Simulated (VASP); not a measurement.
Ti2BN, 4 atoms in the cell. Symmetry: P4/mmm, No. 123, tetragonal system. Conventional cell: a = 2.790 Å, b = 2.790 Å, c = 6.076 Å, α = 90.00°, β = 90.00°, γ = 90.00°. Ti (site symmetry 4mm) is surrounded by 4 N at 2.37 Å and 4 B at 2.62 Å and 1 Ti at 2.63 Å. B (site symmetry 4/mmm) is surrounded by 8 Ti at 2.62 Å and 4 B at 2.79 Å. N (site symmetry 4/mmm) is surrounded by 8 Ti at 2.37 Å. The cell was built by a generator and needn't be a form met in nature.

```yaml
Program: VASP 6.6.1
Task: relaxation of cell and atoms
Functional: PBE
Potentials_or_basis: VASP PAW PBE potentials, release 64 (Ti_sv, B, N)
Cutoff: 520 eV
k_mesh: 6 × 6 × 3
Occupations: gaussian, width 0.15 eV
Spin: no spin polarisation
Further_INCAR_settings: PREC = Normal; ALGO = Fast; EDIFF = 0.0001; IBRION = 2; EDIFFG = -0.08; NSW = 24; ISIF = 3
```

Potentials or basis: VASP PAW PBE potentials, release 64 (Ti_sv, B, N).

Run with:

```console
$ cat potpaw_PBE.64/Ti_sv/POTCAR potpaw_PBE.64/B/POTCAR potpaw_PBE.64/N/POTCAR > POTCAR
$ mpirun -np 1 vasp_std > vasp.out
```

Hardware: 1 thread of Intel(R) Xeon(R) Platinum 8559C (Emerald Rapids), on a shared host.

How long does it take, and how much memory?

Run time: 70 s on 1 thread of Intel(R) Xeon(R) Platinum 8559C (Emerald Rapids), on a shared host, peak memory 0.14 GiB. Counts: scf iterations 74, k points 20, ion steps 7.
